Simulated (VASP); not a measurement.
# Ti2Tl (Fm-3m) in VASP: reference runs

How does Ti2Tl come out in PBE? The cell is run as given and disturbed.

Everything below comes from runs of VASP 6.6.1. Logs are shortened: lines on timing, memory, paths and dates and some standing lists are left out, and cuts for length are marked.

### Step 1. The crystal as given

Symmetry: Fm-3m, No. 225, cubic system. Conventional cell: a = 6.518 Å, b = 6.518 Å, c = 6.518 Å, α = 90.00°, β = 90.00°, γ = 90.00°. Tl (site symmetry m-3m) has 8 Ti at 2.82 Å as nearest neighbours. Ti (site symmetry -43m) has 4 Tl at 2.82 Å as nearest neighbours.

The cell was built by a generator and needn't be a form met in nature.

### Step 2. Single point, PBE

INCAR

```
SYSTEM = Ti2Tl
PREC = Accurate
ENCUT = 520
EDIFF = 1E-7
ISMEAR = -1
SIGMA = 0.05
LREAL = .False.
LASPH = .True.
NELM = 100
ALGO = Normal
ISIF = 2
LWAVE = .False.
LCHARG = .False.
GGA = PE
NBANDS = 26
```

KPOINTS

```
regular mesh
0
Gamma
  7 7 7
  0 0 0
```

POSCAR

```
Ti2Tl
1.0
    0.0000000000      3.2588000000      3.2588000000
    3.2588000000      0.0000000000      3.2588000000
    3.2588000000      3.2588000000      0.0000000000
Tl Ti
1 2
Direct
    0.0000000000      0.0000000000      0.0000000000
    0.2500000000      0.2500000000      0.2500000000
    0.7500000000      0.7500000000      0.7500000000
```

Potentials or basis: VASP PAW PBE potentials, release 64 (Tl_d, Ti_sv).

Run with:

```
$ cat potpaw_PBE.64/Tl_d/POTCAR potpaw_PBE.64/Ti_sv/POTCAR > POTCAR
$ mpirun -np 1 vasp_std > vasp.out
```

OUTCAR:

```text
SYSTEM = Ti2Tl
   PREC = Accurate
   ENCUT = 520
   EDIFF = 1E-7
   ISMEAR = -1
   LREAL = .False.
   LASPH = .True.
   NELM = 100
   ISIF = 2
   GGA = PE

 ion  position               nearest neighbor table
   1  0.000  0.000  0.000-   3 2.82   3 2.82   3 2.82   2 2.82   3 2.82   2 2.82   2 2.82   2 2.82

   2  0.250  0.250  0.250-   1 2.82   1 2.82   1 2.82   1 2.82
   3  0.750  0.750  0.750-   1 2.82   1 2.82   1 2.82   1 2.82

  LATTYP: Found a face centered cubic cell.
 ALAT       =     6.5176000000

  Lattice vectors:

 A1 = (   0.0000000000,   3.2588000000,   3.2588000000)
 A2 = (   3.2588000000,   0.0000000000,   3.2588000000)
 A3 = (   3.2588000000,   3.2588000000,   0.0000000000)

Analysis of symmetry for initial positions (statically):
=====================================================================
 Subroutine PRICEL returns:
 Original cell was already a primitive cell.

 Routine SETGRP: Setting up the symmetry group for a
 face centered cubic supercell.

 Subroutine GETGRP returns: Found 48 space group operations
 (whereof 48 operations were pure point group operations)
 out of a pool of 48 trial point group operations.

The static configuration has the point symmetry O_h .

Analysis of symmetry for dynamics (positions and initial velocities):
=====================================================================
 Subroutine PRICEL returns:
 Original cell was already a primitive cell.

 Routine SETGRP: Setting up the symmetry group for a
 face centered cubic supercell.

 Subroutine GETGRP returns: Found 48 space group operations
 (whereof 48 operations were pure point group operations)
 out of a pool of 48 trial point group operations.

The dynamic configuration has the point symmetry O_h .

 Subroutine INISYM returns: Found 48 space group operations
 (whereof 48 operations are pure point group operations),
 and found     1 'primitive' translations

----------------------------------------------------------------------------------------

                                     Primitive cell

  volume of cell :      69.2155

  direct lattice vectors                    reciprocal lattice vectors
     0.000000000  3.258800000  3.258800000    -0.153430711  0.153430711  0.153430711
[... 77 lines left out ...]
   ISPIN  =      1    spin polarized calculation?
   LNONCOLLINEAR =      F non collinear calculations
   LSORBIT =      F    spin-orbit coupling
   LASPH  =      T    aspherical Exc in radial PAW
   ENCUT  =  520.0 eV  38.22 Ry    6.18 a.u.   8.57  8.57  8.57*2*pi/ulx,y,z
   NELM   =    100;   NELMIN=  2; NELMDL= -5     # of ELM steps
   EDIFF  = 0.1E-06   stopping-criterion for ELM
   LREAL  =      F    real-space projection
   EDIFFG = 0.1E-05   stopping-criterion for IOM
   NSW    =      0    number of steps for IOM
   IBRION =     -1    ionic relax: 0-MD 1-quasi-New 2-CG
   NFREE  =      0    steps in history (QN), initial steepest desc. (CG)
   ISIF   =      2    stress and relaxation
   ISYM   =      2    0-nonsym 1-usesym 2-fastsym
   POTIM  = 0.5000    time-step for ionic-motion
   TEBEG  =    0.0;   TEEND  =   0.0 temperature during run
   PSTRESS=    0.0 pullay stress
   NELECT =      37.0000    total number of electrons
   NUPDOWN=      -1.0000    fix difference up-down
   EMIN   =  10.00;   EMAX   =-10.00  energy-range for DOS
   EFERMI =   0.00;   METHOD = LEGACY
   ISMEAR =    -1;   SIGMA  =   0.05  broadening in eV -4-tet -1-fermi 0-gaus
   EFERMI_NEDOS =   21; number of points for ismear=-14 and -15
   IALGO  =     38    algorithm
   IMIX   =      4    mixing-type and parameters
     AMIX     =   0.40;   BMIX     =  1.00
     AMIX_MAG =   1.60;   BMIX_MAG =  1.00
  volume/ion in A,a.u.               =      23.07       155.70
  Fermi-wavevector in a.u.,A,eV,Ry     =   1.328641  2.510768 24.018192  1.765287
  Thomas-Fermi vector in A             =   2.457863
   LORBIT       =      0    0 simple, 1 ext, 2 COOP (PROOUT), +10 PAW based schemes
   GGA     = PE    functional components
   LHFCALC =     F    Hartree Fock is set to
   AEXX    =    0.0000 exact exchange contribution
   IVDW    =     0    specifies the selected vdW correction
   LEPSILON=     F    determine dielectric tensor
   LRPA    =     F    only Hartree local field effects (RPA)
 non-spin polarized calculation
  energy-cutoff  :      520.00
  volume of cell :       69.22
 maximum number of plane-waves:      1877
 NGX is ok and might be reduce to    36
   NGX = 17   NGY = 17   NGZ = 17

 number of electron      36.9999997 magnetization

 Free energy of the ion-electron system (eV)
  ---------------------------------------------------
  ext. energy  EPLUGINS =         0.00000000
  ---------------------------------------------------
  free energy    TOTEN  =       -16.21402134 eV

  energy without entropy =      -16.17310358  energy(sigma->0) =      -16.19356246

 E-fermi :   6.4871     XC(G=0): -10.4298

 val. band max:        6.4783635653   @ k =  -0.4286   0.1429   0.0000
 cond. band min:       6.5057144417   @ k =   0.4286   0.1429   0.0000
 fundamental gap:      0.0273508764
 Fermi energy:         6.4871210193

 k-point     1 :       0.0000    0.0000    0.0000
  band No.  band energies     occupation
      1     -50.7354      2.00000
      2     -50.7060      2.00000
      3     -27.0194      2.00000
      4     -27.0194      2.00000
      5     -27.0194      2.00000
      6     -26.9249      2.00000
[... 569 lines left out ...]
     25       8.1108      0.00000
     26       9.3173      0.00000

------------------------ aborting loop because EDIFF is reached ----------------------------------------

  FORCE on cell =-STRESS in cart. coord.  units (eV):
  Direction    XX          YY          ZZ          XY          YZ          ZX
  --------------------------------------------------------------------------------------
  -------------------------------------------------------------------------------------
  Total       -0.7155773     -0.7155773     -0.7155773      0.0000000      0.0000000     -0.0000000
  in kB      -16.5639538    -16.5639538    -16.5639538      0.0000000      0.0000000     -0.0000000
  external PRESSURE =     -16.5639538 kB  Pullay stress =       0.0000000 kB

 VOLUME and BASIS-vectors are now :
 -----------------------------------------------------------------------------
  energy-cutoff  :      520.00
  volume of cell :       69.22
      direct lattice vectors                 reciprocal lattice vectors
     0.000000000  3.258800000  3.258800000    -0.153430711  0.153430711  0.153430711
     3.258800000  0.000000000  3.258800000     0.153430711 -0.153430711  0.153430711
     3.258800000  3.258800000  0.000000000     0.153430711  0.153430711 -0.153430711

 POSITION                                       TOTAL-FORCE (eV/Angst)
 -----------------------------------------------------------------------------------
      0.00000      0.00000      0.00000        -0.000000      0.000000      0.000000
      1.62940      1.62940      1.62940         0.000000      0.000000      0.000000
      4.88820      4.88820      4.88820        -0.000000     -0.000000     -0.000000
 -----------------------------------------------------------------------------------
    total drift:                                0.000000      0.000000      0.000000

  FREE ENERGIE OF THE ION-ELECTRON SYSTEM (eV)
  ---------------------------------------------------
  free  energy   TOTEN  =       -16.2140213419 eV

  energy  without entropy=      -16.1731035830  energy(sigma->0) =      -16.19356246
```

stdout:

```text
POSCAR found type information on POSCAR TlTi
 POSCAR found :  2 types and       3 ions
 scaLAPACK will be used
 LDA part: xc-table for (Slater+PW92), standard interpolation
 POSCAR, INCAR and KPOINTS ok, starting setup
 FFT: planning ... GRIDC
 FFT: planning ... GRID_SOFT
 FFT: planning ... GRID
 WAVECAR not read
 entering main loop
```

Run time: 29 s. Hardware: 1 thread of AMD EPYC 9R45 (Zen 5), shared host; peak memory 0.18 GiB.

Results:

```
Free energy            : -16.2140 eV
Pressure               : -1.7 GPa
Band gap on the k mesh : none (metal or under the smearing width)
```

### Step 3. Single point, PBE (atoms moved at random, drawn with an rms of 0.05 Å)

INCAR

```
SYSTEM = Ti2Tl
PREC     = Accurate       ! precision mode
ENCUT    = 520            ! plane-wave cutoff, eV
EDIFF    = 1E-7           ! SCF threshold, eV
ISMEAR   = -1             ! smearing method
SIGMA    = 0.05           ! smearing width, eV
LREAL    = .False.        ! projectors in reciprocal space
LASPH    = .True.         ! aspherical terms in the spheres
NELM     = 80             ! most SCF steps
ALGO     = Normal         ! electronic algorithm
ISIF     = 2              ! what is computed and relaxed
LWAVE    = .False.        ! write WAVECAR
LCHARG   = .False.        ! write CHGCAR
GGA      = PE             ! functional
NBANDS   = 26             ! bands
```

KPOINTS

```
Automatic mesh
0
Gamma
  7 7 7
  0 0 0
```

POSCAR

```
Ti2Tl
1.0
    0.0000000000      3.2588000000      3.2588000000
    3.2588000000      0.0000000000      3.2588000000
    3.2588000000      3.2588000000      0.0000000000
Tl Ti
1 2
Direct
   -0.0073030000     -0.0056950000      0.0063760000
    0.2364310000      0.2543280000      0.2434630000
    0.7429870000      0.7526330000      0.7450300000
```

Potentials or basis: VASP PAW PBE potentials, release 64 (Tl_d, Ti_sv).

Run with:

```
$ cat potpaw_PBE.64/Tl_d/POTCAR potpaw_PBE.64/Ti_sv/POTCAR > POTCAR
$ mpirun -np 1 vasp_std > vasp.out
```

OUTCAR:

```text
SYSTEM = Ti2Tl
   PREC = Accurate
   ENCUT = 520
   EDIFF = 1E-7
   ISMEAR = -1
   LREAL = .False.
   LASPH = .True.
   NELM = 80
   ISIF = 2
   GGA = PE

 ion  position               nearest neighbor table
   1  0.993  0.994  0.006-   3 2.78   2 2.78   2 2.79   3 2.82   3 2.83   2 2.85   3 2.85   2 2.87

   2  0.236  0.254  0.243-   1 2.78   1 2.79   1 2.85   1 2.87
   3  0.743  0.753  0.745-   1 2.78   1 2.82   1 2.83   1 2.85

  LATTYP: Found a face centered cubic cell.
 ALAT       =     6.5176000000

  Lattice vectors:

 A1 = (   0.0000000000,   3.2588000000,   3.2588000000)
 A2 = (   3.2588000000,   0.0000000000,   3.2588000000)
 A3 = (   3.2588000000,   3.2588000000,   0.0000000000)

Analysis of symmetry for initial positions (statically):
=====================================================================
 Subroutine PRICEL returns:
 Original cell was already a primitive cell.

 Routine SETGRP: Setting up the symmetry group for a
 face centered cubic supercell.

 Subroutine GETGRP returns: Found  1 space group operations
 (whereof  1 operations were pure point group operations)
[... 164 lines left out ...]

  energy without entropy =      -16.15934532  energy(sigma->0) =      -16.17983327

 E-fermi :   6.4880     XC(G=0): -10.4294

 val. band max:        6.4873252929   @ k =   0.1429   0.0000  -0.4286
 cond. band min:       6.4896321665   @ k =   0.1429  -0.4286   0.0000
 fundamental gap:      0.0023068736
 Fermi energy:         6.4879979266

 k-point     1 :       0.0000    0.0000    0.0000
  band No.  band energies     occupation
      1     -50.7340      2.00000
      2     -50.7046      2.00000
      3     -27.0189      2.00000
      4     -27.0185      2.00000
      5     -27.0182      2.00000
      6     -26.9239      2.00000
[... 685 lines left out ...]
     25       9.2918      0.00000
     26      10.4755      0.00000

 [... further k-points ...]

------------------------ aborting loop because EDIFF is reached ----------------------------------------

  FORCE on cell =-STRESS in cart. coord.  units (eV):
  Direction    XX          YY          ZZ          XY          YZ          ZX
  --------------------------------------------------------------------------------------
  -------------------------------------------------------------------------------------
  Total       -0.6563653     -0.6911802     -0.6609196      0.1281807     -0.0227121      0.1916222
  in kB      -15.1933331    -15.9992178    -15.2987551      2.9670849     -0.5257326      4.4356102
  external PRESSURE =     -15.4971020 kB  Pullay stress =       0.0000000 kB

 VOLUME and BASIS-vectors are now :
 -----------------------------------------------------------------------------
  energy-cutoff  :      520.00
  volume of cell :       69.22
      direct lattice vectors                 reciprocal lattice vectors
     0.000000000  3.258800000  3.258800000    -0.153430711  0.153430711  0.153430711
     3.258800000  0.000000000  3.258800000     0.153430711 -0.153430711  0.153430711
     3.258800000  3.258800000  0.000000000     0.153430711  0.153430711 -0.153430711

 POSITION                                       TOTAL-FORCE (eV/Angst)
 -----------------------------------------------------------------------------------
      3.26102      3.25578      6.47524        -0.083853     -0.413630      0.166416
      1.62220      1.56388      1.59929         0.030646      0.284830     -0.029610
      4.88058      4.84915      4.87393         0.053208      0.128801     -0.136806
 -----------------------------------------------------------------------------------
    total drift:                               -0.000050     -0.000073      0.000105

  FREE ENERGIE OF THE ION-ELECTRON SYSTEM (eV)
  ---------------------------------------------------
  free  energy   TOTEN  =       -16.2003212127 eV

  energy  without entropy=      -16.1593453233  energy(sigma->0) =      -16.17983327
```

Run time: 3.6 min. Hardware: 1 thread of AMD EPYC 9R45 (Zen 5), shared host; peak memory 0.38 GiB.

Results:

```yaml
Free_energy: -16.2003 eV
Pressure: -1.5 GPa
Largest_force: 0.454 eV/Å
Band_gap_on_the_k_mesh: none (metal or under the smearing width)
```

Forces on the atoms (eV/Å):
```
Tl  -0.084 -0.414  0.166
Ti   0.031  0.285 -0.030
Ti   0.053  0.129 -0.137
```

Levels at points of the mesh, in eV from the Fermi level:
```csv
k point,band 15,band 16,band 17,band 18,band 19,band 20,band 21,band 22,band 23,band 24
"(0.00, 0.00, 0.00)",-1.55,-1.54,-1.52,-0.44,-0.43,1.85,1.85,1.86,2.39,2.39
```
